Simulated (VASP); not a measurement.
# From one sheet to two: 2H-WSe2 monolayer, part 2 of 6

What are the lattice, gap and band positions of 2H-WSe2 monolayer, and what does a second sheet change?

VASP 6.6.1, plane waves and PAW; the level of theory is named at each step.

So far, gap on the k-mesh (eV): step 2 (relaxing the monolayer) 1.64.

## 3. A second relaxation

Level of this step: optB86b-vdW, no spin polarisation; plane waves and PAW (W, Se) (VASP).

The plane waves were chosen for the start cell, so the relaxation is repeated from its end.

File INCAR:

```
SYSTEM = WSe2
PREC = Normal
ENCUT = 350
EDIFF = 1E-06
NELM = 120
ISMEAR = 0
SIGMA = 0.03
LREAL = .FALSE.
ALGO = Normal
GGA = MK
AGGAC = 0
LUSE_VDW = .TRUE.
PARAM1 = 0.1234
PARAM2 = 1
LASPH = .TRUE.
NBANDS = 15
LORBIT = 11
LWAVE = .FALSE.
LCHARG = .FALSE.
KPAR = 4
IBRION = 2
NSW = 30
ISIF = 3
EDIFFG = -0.015
POTIM = 0.4
IDIPOL = 3
LDIPOL = .TRUE.
DIPOL = 0.5 0.5 0.5
LATTICE_CONSTRAINTS = .TRUE. .TRUE. .FALSE.
```

File POSCAR:

```
WSe2
1.0
    3.2926296215      0.0000000000      0.0000000000
   -1.6463148108      2.8515008975      0.0000000000
    0.0000000000      0.0000000000     22.0000000000
W Se
1 2
Direct
    0.3333333333      0.6666666667      0.5000000000
    0.6666666667      0.3333333333      0.4233593982
    0.6666666667      0.3333333333      0.5766406018
```

File KPOINTS:

```
Automatic mesh
0
Gamma
12 12 1
0 0 0
```

The projector-augmented-wave data sets are W and Se (PBE family, release 64).

Started as:

```console
$ mpirun -np 4 vasp_std
```

Output:

```text
[banner, memory and clock lines left out]
running    4 mpi-ranks, on    1 nodes
 distrk:  each k-point on    1 cores,    4 groups
 distr:  one band on    1 cores,    1 groups

 POSCAR found type information on POSCAR W Se
 POSCAR found :  2 types and       3 ions
 [... a notice as in an earlier step ...]

 [... a notice as in an earlier step ...]

 LDA part: xc-table for (Slater+PW92), standard interpolation
 POSCAR, INCAR and KPOINTS ok, starting setup
 FFT: planning ... GRIDC
 FFT: planning ... GRID_SOFT
 FFT: planning ... GRID
 WAVECAR not read
 entering main loop
       N       E                     dE             d eps       ncg     rms          rms(c)
DAV:   1     0.113213387577E+03    0.11321E+03   -0.49107E+03   570   0.641E+02
DAV:   2    -0.518648696295E+01   -0.11840E+03   -0.11056E+03   878   0.150E+02
DAV:   3    -0.171376807412E+02   -0.11951E+02   -0.11859E+02   822   0.583E+01
DAV:   4    -0.173337148345E+02   -0.19603E+00   -0.19567E+00   661   0.929E+00
DAV:   5    -0.173375417233E+02   -0.38269E-02   -0.38245E-02   787   0.116E+00    0.221E+01
DAV:   6    -0.165336952446E+02    0.80385E+00   -0.24980E+00   855   0.110E+01    0.852E+00
DAV:   7    -0.164270026805E+02    0.10669E+00   -0.14010E+00   731   0.871E+00    0.550E+00
DAV:   8    -0.163027094489E+02    0.12429E+00   -0.19903E-01   731   0.384E+00    0.496E-01
DAV:   9    -0.163025516047E+02    0.15784E-03   -0.34038E-02   773   0.119E+00    0.243E-01
DAV:  10    -0.163011001533E+02    0.14515E-02   -0.21660E-03   787   0.327E-01    0.132E-01
DAV:  11    -0.163004783871E+02    0.62177E-03   -0.30177E-04   717   0.109E-01    0.759E-02
DAV:  12    -0.162995466477E+02    0.93174E-03   -0.37123E-04   774   0.960E-02    0.224E-02
DAV:  13    -0.162991374048E+02    0.40924E-03   -0.11341E-04   690   0.529E-02    0.363E-02
DAV:  14    -0.162989167953E+02    0.22061E-03   -0.53058E-05   626   0.451E-02    0.902E-03
DAV:  15    -0.162988774699E+02    0.39325E-04   -0.17261E-05   598   0.292E-02    0.101E-02
DAV:  16    -0.162989132651E+02   -0.35795E-04   -0.49281E-05   598   0.321E-02    0.345E-03
DAV:  17    -0.162989324305E+02   -0.19165E-04   -0.22710E-06   660   0.840E-03    0.195E-03
DAV:  18    -0.162989529514E+02   -0.20521E-04   -0.28314E-06   611   0.713E-03    0.138E-03
DAV:  19    -0.162989558946E+02   -0.29432E-05   -0.22927E-07   580   0.189E-03    0.923E-04
DAV:  20    -0.162989586604E+02   -0.27658E-05   -0.50522E-07   479   0.300E-03    0.348E-04
DAV:  21    -0.162989587573E+02   -0.96891E-07   -0.25319E-08   544   0.122E-03
   1 F= -.16298959E+02 E0= -.16298959E+02  d E =-.162990E+02
 curvature:   0.00 expect dE= 0.000E+00 dE for cont linesearch  0.000E+00
 trial: gam= 0.00000 g(F)=  0.976E-06 g(S)=  0.680E-06 ort = 0.000E+00 (trialstep = 0.100E+01)
 search vector abs. value=  0.166E-05
 reached required accuracy - stopping structural energy minimisation
```

It took 52 s on 4 MPI ranks of AMD EPYC 7R43, shared host; peak memory 1.4 GiB.

From OUTCAR (step 3):

```text
  LATTYP: Found a hexagonal cell.
 ALAT       =     3.2926296215
 C/A-ratio  =     6.6815896499

The static configuration has the point symmetry D_3h.

 Found     19 irreducible k-points:

   ENCUT  =  350.0 eV  25.72 Ry    5.07 a.u.   5.02  5.02 33.56*2*pi/ulx,y,z

   NELECT =      18.0000    total number of electrons

 E-fermi :  -2.1249

 k-point     1 :       0.0000    0.0000    0.0000
  band No.  band energies     occupation
    ...
      5      -4.5428      2.00000
      6      -4.4827      2.00000
      7      -3.4200      2.00000
      8      -3.4200      2.00000
      9      -2.6790      2.00000
     10       0.7204      0.00000
     11       0.7204      0.00000
     12       0.8610      0.00000
     13       0.8610      0.00000
     14       1.6777      0.00000
    ...

 k-point     2 :       0.0833   -0.0000    0.0000
  band No.  band energies     occupation
    ...
      5      -4.6995      2.00000
      6      -4.4413      2.00000
      7      -3.5958      2.00000
      8      -3.3986      2.00000
      9      -2.7018      2.00000
     10       0.3852      0.00000
     11       0.4707      0.00000
     12       0.7264      0.00000
     13       0.8949      0.00000
     14       1.9593      0.00000
    ...

Total vdW correction in eV:      3.0680515

  Total       -0.0051394     -0.0051394     -0.0759616      0.0000000     -0.0000000      0.0000000
  in kB       -0.0398645     -0.0398645     -0.5892037      0.0000000     -0.0000000      0.0000000
  external PRESSURE =      -0.2229776 kB  Pullay stress =       0.0000000 kB

  energy-cutoff  :      350.00
  volume of cell :      206.56
      direct lattice vectors                 reciprocal lattice vectors
     3.292629622  0.000000000  0.000000000     0.303708620  0.175346254  0.000000000
    -1.646314811  2.851500897  0.000000000     0.000000000  0.350692508  0.000000000
     0.000000000  0.000000000 22.000000000     0.000000000  0.000000000  0.045454545

 POSITION                                       TOTAL-FORCE (eV/Angst)
 -----------------------------------------------------------------------------------
     -0.00000      1.90100     11.00000         0.000000     -0.000000      0.000000
      1.64631      0.95050      9.31391        -0.000000      0.000000      0.003556
      1.64631      0.95050     12.68609        -0.000000     -0.000000     -0.003556
 -----------------------------------------------------------------------------------
    total drift:                                0.000004     -0.000002      0.000000

  FREE ENERGIE OF THE ION-ELECTRON SYSTEM (eV)
  ---------------------------------------------------
  free  energy   TOTEN  =       -16.2989587573 eV

  energy  without entropy=      -16.2989587573  energy(sigma->0) =      -16.29895876

Total vdW correction in eV:      3.0680528

 vacuum level on the upper side and lower side of the slab         2.353         2.353

 total charge
# of ion       s       p       d       tot
------------------------------------------
    1        0.528   0.608   4.205   5.341
    2        1.478   2.348   0.066   3.892
    3        1.478   2.348   0.066   3.892
--------------------------------------------------
tot          3.484   5.304   4.338  13.126

[... 5 parts as in an earlier step ...]

[... 7 further parts left out ...]
```

CONTCAR:

```
WSe2
   1.00000000000000
     3.2926296215000002    0.0000000000000000    0.0000000000000000
    -1.6463148108000001    2.8515008974999998    0.0000000000000000
     0.0000000000000000    0.0000000000000000   22.0000000000000000
  W               Se
     1     2
Direct
     0.3333333332999970    0.6666666667000030    0.5000000000000000
     0.6666666667000030    0.3333333332999970    0.4233593981999988
     0.6666666667000030    0.3333333332999970    0.5766406018000012
```

Little changed from the start: no atom moved by 0.005 Å and no cell edge by 0.1 %.

Numbers from this step:

| Quantity | Value |
| --- | --- |
| electronic cycles | 21 |
| Fermi energy | -2.125 eV |

The start already met the threshold, so nothing moved.

## 4. Potential and states of the slab

A static run writes the electrostatic potential without exchange and correlation (LVHAR), which is flat in the vacuum and gives the level to count from. The dipole correction cancels the field that unlike faces would set up across the vacuum.

File INCAR:

```
SYSTEM = WSe2
PREC = Normal
ENCUT = 350
EDIFF = 1E-06
NELM = 120
ISMEAR = 0
SIGMA = 0.03
LREAL = .FALSE.
ALGO = Fast
GGA = MK
AGGAC = 0
LUSE_VDW = .TRUE.
PARAM1 = 0.1234
PARAM2 = 1
LASPH = .TRUE.
NBANDS = 15
LORBIT = 11
LWAVE = .FALSE.
LCHARG = .TRUE.
IDIPOL = 3
LDIPOL = .TRUE.
DIPOL = 0.5 0.5 0.5
LVHAR = .TRUE.
LVACPOTAV = .TRUE.
NEDOS = 1500
LELF = .TRUE.
```

POSCAR is that of step 3.

KPOINTS is that of step 3.

File KPOINTS_OPT:

```
Line mode
14
Line-mode
Reciprocal
  0.00000000   0.00000000   0.00000000 GAMMA
  0.50000000   0.00000000   0.00000000 M

  0.50000000   0.00000000   0.00000000 M
  0.33333333   0.33333333   0.00000000 K

  0.33333333   0.33333333   0.00000000 K
  0.00000000   0.00000000   0.00000000 GAMMA
```

Started as:

```console
$ mpirun -np 4 vasp_std
```

Output:

```text
[banner, memory and clock lines left out]
running    4 mpi-ranks, on    1 nodes
 distrk:  each k-point on    4 cores,    1 groups
 distr:  one band on    1 cores,    4 groups

 POSCAR found type information on POSCAR W Se
 POSCAR found :  2 types and       3 ions
 [... a notice as in an earlier step ...]

 [... a notice as in an earlier step ...]

 LDA part: xc-table for (Slater+PW92), standard interpolation
|                                                                             |
|           W    W    AA    RRRRR   N    N  II  N    N   GGGG   !!!           |
|           W    W   A  A   R    R  NN   N  II  NN   N  G    G  !!!           |
|           W    W  A    A  R    R  N N  N  II  N N  N  G       !!!           |
|           W WW W  AAAAAA  RRRRR   N  N N  II  N  N N  G  GGG   !            |
|           WW  WW  A    A  R   R   N   NN  II  N   NN  G    G                |
|           W    W  A    A  R    R  N    N  II  N    N   GGGG   !!!           |
|                                                                             |
|     The number of bands has been changed from the values supplied in        |
|     The orbitals not found in the WAVECAR file will be initialized with     |
|     random numbers, which is usually adequate. For correlated               |
|     calculations, however, you should redo the groundstate calculation.     |
|     I found NBANDS = 15. Now, NBANDS = 16.                                  |
|                                                                             |

 POSCAR, INCAR and KPOINTS ok, starting setup
 FFT: planning ... GRIDC
 FFT: planning ... GRID_SOFT
 FFT: planning ... GRID
 WAVECAR not read
 entering main loop
       N       E                     dE             d eps       ncg     rms          rms(c)
DAV:   1     0.107951692440E+03    0.10795E+03   -0.49062E+03   608   0.603E+02
DAV:   2    -0.552719036194E+01   -0.11348E+03   -0.10324E+03   888   0.144E+02
DAV:   3    -0.171322498448E+02   -0.11605E+02   -0.11481E+02   848   0.552E+01
DAV:   4    -0.173340186513E+02   -0.20177E+00   -0.20109E+00   768   0.882E+00
DAV:   5    -0.173375730018E+02   -0.35544E-02   -0.35534E-02   824   0.104E+00    0.221E+01
RMM:   6    -0.165109293974E+02    0.82664E+00   -0.19626E+00   688   0.691E+00    0.784E+00
RMM:   7    -0.163405734900E+02    0.17036E+00   -0.55330E-01   636   0.439E+00    0.579E+00
RMM:   8    -0.163050622236E+02    0.35511E-01   -0.31226E-01   723   0.306E+00    0.979E-01
RMM:   9    -0.163009623057E+02    0.40999E-02   -0.36369E-02   723   0.165E+00    0.121E+00
RMM:  10    -0.163008099322E+02    0.15237E-03   -0.83598E-03   741   0.389E-01    0.995E-01
RMM:  11    -0.163003366445E+02    0.47329E-03   -0.21494E-03   776   0.241E-01    0.510E-01
RMM:  12    -0.162995031861E+02    0.83346E-03   -0.51392E-04   760   0.119E-01    0.255E-01
RMM:  13    -0.162992706606E+02    0.23253E-03   -0.15633E-04   794   0.563E-02    0.115E-01
RMM:  14    -0.162989399025E+02    0.33076E-03   -0.11881E-04   774   0.590E-02    0.542E-02
RMM:  15    -0.162988817733E+02    0.58129E-04   -0.29919E-05   733   0.310E-02    0.665E-02
RMM:  16    -0.162989061988E+02   -0.24426E-04   -0.42744E-05   750   0.305E-02    0.357E-02
RMM:  17    -0.162989176837E+02   -0.11485E-04   -0.48332E-06   624   0.861E-03    0.259E-02
RMM:  18    -0.162989391248E+02   -0.21441E-04   -0.24854E-06   616   0.737E-03    0.923E-03
RMM:  19    -0.162989565341E+02   -0.17409E-04   -0.39413E-06   667   0.666E-03    0.112E-03
RMM:  20    -0.162989577590E+02   -0.12249E-05   -0.38929E-07   515   0.249E-03    0.101E-03
RMM:  21    -0.162989585568E+02   -0.79778E-06   -0.10511E-07   409   0.178E-03
|                                                                             |
|           W    W    AA    RRRRR   N    N  II  N    N   GGGG   !!!           |
|           W    W   A  A   R    R  NN   N  II  NN   N  G    G  !!!           |
|           W    W  A    A  R    R  N N  N  II  N N  N  G       !!!           |
|           W WW W  AAAAAA  RRRRR   N  N N  II  N  N N  G  GGG   !            |
|           WW  WW  A    A  R   R   N   NN  II  N   NN  G    G                |
|           W    W  A    A  R    R  N    N  II  N    N   GGGG   !!!           |
|                                                                             |
|     Did not find any points to average over, which means that no vacuum     |
|     field-free region was found. Please increase the size of  your cell     |
|     in the dimension of the dipole correction to obtain accurate            |
|     workfunction values.                                                    |
|                                                                             |

   1 F= -.16298959E+02 E0= -.16298959E+02  d E =-.332290E-11
 Start KPOINTS_OPT (optional k-point list driver)
k-point batch [1-19\42]
       N       E                     dE             ncg
DAV:   1    -0.330361083730E+03   -0.64148E+04      616
DAV:   2    -0.233718911679E+04   -0.20068E+04      960
DAV:   3    -0.253964043686E+04   -0.20245E+03      872
DAV:   4    -0.254285994505E+04   -0.32195E+01      680
DAV:   5    -0.254293376035E+04   -0.73815E-01      816
DAV:   6    -0.254293561169E+04   -0.18513E-02      736
DAV:   7    -0.254293569958E+04   -0.87890E-04      904
DAV:   8    -0.254293570113E+04   -0.15423E-05      656
DAV:   9    -0.254293570124E+04   -0.11392E-06      536
[...]
k-point batch [39-42\42]
       N       E                     dE             ncg
DAV:   1     0.669734872004E+04   -0.24950E+03      128
DAV:   2     0.634647291793E+04   -0.35088E+03      192
DAV:   3     0.630451094632E+04   -0.41962E+02      176
DAV:   4     0.630368499811E+04   -0.82595E+00      152
DAV:   5     0.630366469558E+04   -0.20303E-01      168
DAV:   6     0.630366398098E+04   -0.71461E-03      152
DAV:   7     0.630366396444E+04   -0.16538E-04      192
DAV:   8     0.630366396410E+04   -0.33797E-06      136
```

The job ended after 29 s (4 MPI ranks; peak memory 0.85 GiB; 1.8 min of CPU time).

OUTCAR, selected parts (step 4):

```text
The static configuration has the point symmetry D_3h.

 Found     19 irreducible k-points:

   k-points           NKPTS =     19   k-points in BZ     NKDIM =     19   number of bands    NBANDS=     16

   NELECT =      18.0000    total number of electrons

 E-fermi :  -2.1399

 k-point     1 :       0.0000    0.0000    0.0000
  band No.  band energies     occupation
    ...
      5      -4.5427      2.00000
      6      -4.4826      2.00000
      7      -3.4199      2.00000
      8      -3.4199      2.00000
      9      -2.6790      2.00000
     10       0.7204      0.00000
     11       0.7204      0.00000
     12       0.8610      0.00000
     13       0.8610      0.00000
     14       1.6793      0.00000
    ...

 k-point     2 :       0.0833   -0.0000    0.0000
  band No.  band energies     occupation
    ...
      5      -4.6994      2.00000
      6      -4.4412      2.00000
      7      -3.5957      2.00000
      8      -3.3985      2.00000
      9      -2.7018      2.00000
     10       0.3852      0.00000
     11       0.4708      0.00000
     12       0.7264      0.00000
     13       0.8950      0.00000
     14       1.9626      0.00000
    ...

Total vdW correction in eV:      3.0680506

  Total       -0.0052638     -0.0052638     -0.0765885      0.0000000      0.0000000      0.0000000
  in kB       -0.0408292     -0.0408292     -0.5940665      0.0000000      0.0000000      0.0000000
  external PRESSURE =      -0.2252417 kB  Pullay stress =       0.0000000 kB

 POSITION                                       TOTAL-FORCE (eV/Angst)
 -----------------------------------------------------------------------------------
     -0.00000      1.90100     11.00000        -0.000000      0.000000      0.000000
      1.64631      0.95050      9.31391         0.000000      0.000000      0.003718
      1.64631      0.95050     12.68609        -0.000000      0.000000     -0.003718
 -----------------------------------------------------------------------------------
    total drift:                                0.000003     -0.000002      0.000000

  FREE ENERGIE OF THE ION-ELECTRON SYSTEM (eV)
  ---------------------------------------------------
  free  energy   TOTEN  =       -16.2989585568 eV

  energy  without entropy=      -16.2989585568  energy(sigma->0) =      -16.29895856

Total vdW correction in eV:      3.0680564

 vacuum level on the upper side and lower side of the slab         3.001         3.001

[... 9 parts as in an earlier step ...]

[... 5 further parts left out ...]
```

Numbers from this step:

```
Fermi energy                                      : -2.140 eV
least gap on mesh and path                        : 1.638 eV
least direct gap on mesh and path                 : 1.638 eV
vacuum levels                                     : 3.001, 3.001 eV
ionisation potentials of the upper and lower face : 5.269, 5.269 eV
electron affinities of the upper and lower face   : 3.631, 3.631 eV
```

Electronic bands along the path, in eV, zero at the valence-band top; v1 is the highest filled band, c1 the lowest empty one:

```tsv
point	v4	v3	v2	v1	c1	c2	c3	c4
Γ	-2.22	-1.15	-1.15	-0.41	2.99	2.99	3.13	3.13
0.46 of the way	-2.10	-1.60	-1.57	-0.86	1.88	2.46	2.67	3.85
M	-2.92	-2.15	-0.98	-0.84	2.41	2.75	3.72	4.37
0.46 of the way	-3.20	-2.49	-2.15	-0.39	2.23	2.98	3.39	4.26
K	-3.67	-3.27	-2.35	0.00	1.64	2.77	3.47	4.92
0.54 of the way	-2.97	-1.84	-1.23	-0.80	1.68	2.41	2.50	4.09
Γ	-2.22	-1.15	-1.15	-0.41	2.99	2.99	3.13	3.13
```

Of the projections kept (W, Se), the largest for each band there; the rest of the weight can lie on other orbitals:

```tsv
point	v4	v3	v2	v1	c1	c2	c3	c4
Γ	Se 0.88	W 0.64	W 0.64	W 0.82	Se 0.56	Se 0.56	Se 0.63	Se 0.63
M	W 0.58	Se 0.68	W 0.74	Se 0.81	W 0.97	W 0.91	W 0.59	W 0.57
K	Se 0.59	Se 0.80	Se 0.59	W 0.83	W 0.95	W 0.73	W 0.79	W 0.70
Γ	Se 0.88	W 0.64	W 0.64	W 0.82	Se 0.56	Se 0.56	Se 0.63	Se 0.63
```

Zero at the Fermi level. Planar average of the electrostatic potential against height:

```tsv
height (Å)	planar average of the electrostatic potential (eV)
0.0	5.14
0.5	5.14
1.0	5.14
1.5	5.14
2.0	5.14
2.5	5.14
3.0	5.14
3.5	5.14
4.0	5.14
4.5	5.14
5.0	5.14
5.5	5.14
6.0	5.14
6.5	5.12
7.0	5.08
7.5	4.88
8.0	4.01
8.5	0.145
9.0	-8.89
9.5	-10.3
10.0	-6.24
10.5	-6.55
11.0	-8.77
11.5	-6.55
12.0	-6.24
12.5	-10.3
13.0	-8.89
13.5	0.145
14.0	4.01
14.5	4.88
15.0	5.08
15.5	5.12
16.0	5.14
16.5	5.14
17.0	5.14
17.5	5.14
18.0	5.14
18.5	5.14
19.0	5.14
19.5	5.14
20.0	5.14
20.5	5.14
21.0	5.14
21.5	5.14
```

Density of states in the PAW spheres, an atom over height of the layer and energy from the Fermi level.

Ten even steps from '0' (0.00 states/eV) to '9' (1.65 states/eV), each cell a mean:
```
000
000
030
191
262
232
474
363
242
252
343
131
363
121
232
242
121
010
000
000
000
000
```
Columns: height of the layer (Å) from 9.3 to 12.7; rows upwards: energy from the Fermi level (eV) from -7.9 to 0.5.

Valence density in the ca plane at fractional y = 0.333, with atoms of Se within 0.2 Å of it. It is the smooth field of the valence electrons, not physical close to the nuclei.

Ten even steps from '0' (0.00 e/Å³) to '9' (0.85 e/Å³), each cell a mean:
```
00000000000000000247886433458874200000000000
00000000000000001489798422489788410000000000
00000000000000001595058522486059510000000000
00000000000000001497378422487379510000000000
00000000000000001368897433479986310000000000
00000000000000000134554333345543100000000000
00000000000000000011223344332221000000000000
00000000000000000001222344322210000000000000
00000000000000000013343333334331000000000000
```
Columns run along c (16.0 Å, from fractional 0.10 to 0.83 of the cell), rows up along a (3.3 Å). Atoms in or near the plane, at fractional coordinates: Se at (0.42, 0.67), Se at (0.58, 0.67).

ELF in the ca plane at fractional y = 0.333, with atoms of Se within 0.2 Å of it. It is the smooth field of the valence electrons, not physical close to the nuclei.

Values, 5 rows by 16 columns, each cell a mean:
```
0.00 0.00 0.00 0.04 0.05 0.45 0.85 0.80 0.48 0.46 0.79 0.85 0.47 0.05 0.00 0.00
0.00 0.00 0.00 0.04 0.10 0.64 0.91 0.62 0.48 0.46 0.61 0.91 0.66 0.11 0.03 0.00
0.00 0.00 0.00 0.02 0.06 0.46 0.85 0.79 0.47 0.46 0.79 0.85 0.47 0.07 0.01 0.00
0.00 0.00 0.00 0.00 0.01 0.07 0.31 0.45 0.26 0.25 0.45 0.32 0.08 0.01 0.00 0.00
0.00 0.00 0.00 0.01 0.00 0.06 0.29 0.44 0.25 0.24 0.44 0.30 0.06 0.00 0.00 0.00
```
Columns run along c (16.0 Å, from fractional 0.10 to 0.83 of the cell), rows up along a (3.3 Å). Atoms in or near the plane, at fractional coordinates: Se at (0.42, 0.67), Se at (0.58, 0.67).

The map of layer states is cut here 0.5 eV above the Fermi level, so it leaves out the states above that.

The vacuum level lies 5.27 eV above the highest filled level at the upper face; both faces agree, as the slab has next to no dipole.

The program found no field-free point at its default tolerance, but its printed level agrees with the flat part of the planar average.

(Part 2 of 6 ends here.)

[Lines on the potential files, build, host, timing and source positions are cut from VASP's logs without a mark.]

[Logs are printed without paths, hosts, clocks, repeated set-up lines and the standing remarks that a program may print on its own settings, such as how far it seeks lower states.]

[Hosts, paths, dates, database ids (printed as entryN), source tags and the programs' standing remarks are cut or masked in the printed files.]

[Runs that stopped without an error message from VASP are left out.]

[In band tables of VASP the shares of atoms and orbitals are scaled to a sum of 1 inside the atoms' spheres.]
